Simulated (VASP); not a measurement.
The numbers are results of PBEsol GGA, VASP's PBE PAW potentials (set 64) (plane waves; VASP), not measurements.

VASP ran on this input.

**KPOINTS**
```
Automatic mesh
0
Gamma
10 10 10
0 0 0
```

INCAR:
```
LWAVE  =  .False.
SIGMA  =  0.136
LREAL  =  .False.   ! projection in real space or not
GGA  =  PS
LMAXMIX  =  6   ! l cut-off of mixed one-centre charges
ENCUT  =  300   ! plane-wave cut-off (eV)
ISIF  =  2   ! forces and stress, cell fixed
NELM  =  100
LASPH  =  .True.
LCHARG  =  .False.
ALGO  =  Normal
PREC  =  Accurate
ISMEAR  =  0
EDIFF  =  1E-6   ! SCF stop (eV)
SYSTEM  =  HfRh
```

POSCAR:
```
HfRh
1
    3.2786160000     0.0000000000     0.0000000000
    0.0000000000     3.2786160000     0.0000000000
    0.0000000000     0.0000000000     3.2786160000
Hf Rh
1 1
Direct
  0.0000000000   0.0000000000   0.0000000000
  0.5000000000   0.5000000000   0.5000000000
```

POTCAR, in this order: Hf_pv Rh_pv (PBE.64 set). Program: vasp_std.

Output

File OSZICAR:
```
       N       E                     dE             d eps       ncg     rms          rms(c)
DAV:   1     0.114875477973E+03    0.11488E+03   -0.11647E+04  1920   0.106E+03
DAV:   2    -0.190335196438E+02   -0.13391E+03   -0.13292E+03  2192   0.327E+02
DAV:   3    -0.212598048699E+02   -0.22263E+01   -0.21992E+01  2112   0.432E+01
DAV:   4    -0.212774320851E+02   -0.17627E-01   -0.17597E-01  2328   0.379E+00
DAV:   5    -0.212776466194E+02   -0.21453E-03   -0.21447E-03  2104   0.331E-01    0.550E+01
DAV:   6    -0.205122473409E+02    0.76540E+00   -0.13585E+00  2008   0.107E+01    0.311E+01
DAV:   7    -0.205129966561E+02   -0.74932E-03   -0.29664E+00  2032   0.756E+00    0.113E+01
DAV:   8    -0.203124871601E+02    0.20051E+00   -0.15863E+00  2176   0.748E+00    0.225E+00
DAV:   9    -0.202999577099E+02    0.12529E-01   -0.10090E-01  2016   0.289E+00    0.988E-01
DAV:  10    -0.202998189149E+02    0.13880E-03   -0.16091E-03  2168   0.368E-01    0.212E-01
DAV:  11    -0.202998194539E+02   -0.53904E-06   -0.12105E-04  1936   0.749E-02    0.183E-01
DAV:  12    -0.202998172596E+02    0.21943E-05   -0.13752E-05  2000   0.308E-02    0.274E-02
DAV:  13    -0.202998170695E+02    0.19008E-06   -0.16337E-06  1456   0.768E-03
   1 F= -.20299817E+02 E0= -.20290773E+02  d E =-.180875E-01
```

### OUTCAR
```
------------------------ aborting loop because EDIFF is reached ----------------------------------------
  FORCE on cell =-STRESS in cart. coord.  units (eV):
  Direction    XX          YY          ZZ          XY          YZ          ZX
  --------------------------------------------------------------------------------------
  Total       -1.9469657     -1.9469657     -1.9469657     -0.0000000      0.0000000      0.0000000
  in kB      -88.5109968    -88.5109968    -88.5109968     -0.0000000      0.0000000      0.0000000
  external PRESSURE =     -88.5109968 kB  Pullay stress =       0.0000000 kB
  volume of cell :       35.24
      direct lattice vectors                 reciprocal lattice vectors
     3.278616000  0.000000000  0.000000000     0.305006747  0.000000000  0.000000000
     0.000000000  3.278616000  0.000000000     0.000000000  0.305006747  0.000000000
     0.000000000  0.000000000  3.278616000     0.000000000  0.000000000  0.305006747
  FREE ENERGIE OF THE ION-ELECTRON SYSTEM (eV)
  ---------------------------------------------------
  free  energy   TOTEN  =       -20.2998170695 eV

  energy  without entropy=      -20.2817295391  energy(sigma->0) =      -20.29077330
```
(Selected blocks of OUTCAR.)

File OUTCAR:
```
 val. band max:        7.9955808473   @ k =   0.5000   0.0000   0.0000

 cond. band min:       8.0248197432   @ k =   0.4000   0.4000   0.3000


 Fermi energy:         8.0210514631

 k-point     1 :       0.0000    0.0000    0.0000
  band No.  band energies     occupation
      1     -38.5844      2.00000
      2     -38.5844      2.00000
      3     -38.5844      2.00000
      4     -22.9861      2.00000
      5     -22.9861      2.00000
      6     -22.9861      2.00000
      7      -0.0803      2.00000
      8       2.9489      2.00000
      9       2.9489      2.00000
     10       5.6042      2.00000
     11       5.6042      2.00000
     12       5.6042      2.00000
     13       9.2786      0.00000
     14       9.2786      0.00000
     15      12.8197      0.00000
     16      12.8197      0.00000

 k-point     2 :       0.1000    0.0000    0.0000
  band No.  band energies     occupation
      1     -38.5887      2.00000
      2     -38.5839      2.00000
      3     -38.5839      2.00000
      4     -23.0188      2.00000
      5     -22.9847      2.00000
      6     -22.9847      2.00000
      7       0.1246      2.00000
      8       3.0387      2.00000
      9       3.0837      2.00000
     10       5.5816      2.00000
     11       5.5816      2.00000
     12       5.6481      2.00000
     13       9.0885      0.00000
     14       9.3376      0.00000
     15      12.0857      0.00000
     16      12.0857      0.00000

 k-point     3 :       0.2000    0.0000    0.0000
  band No.  band energies     occupation
      1     -38.6000      2.00000
      2     -38.5824      2.00000
      3     -38.5824      2.00000
      4     -23.1033      2.00000
      5     -22.9808      2.00000
      6     -22.9808      2.00000
      7       0.7119      2.00000
      8       3.2990      2.00000
      9       3.4332      2.00000
     10       5.5296      2.00000
     11       5.5296      2.00000
     12       5.7682      2.00000
     13       8.5747      0.00000
...
```

At this cut-off the stress carries a Pulay error, which pulls relaxed volumes low. Unless said otherwise, spin-orbit coupling is left out, though it shifts the bands of the heavy elements here.

The structure comes from a computed database's HfRh entry; how it stands against other phases isn't given here. The cell was not relaxed at this level. The electron count is odd and the run is not spin-polarised, which forces a metal.
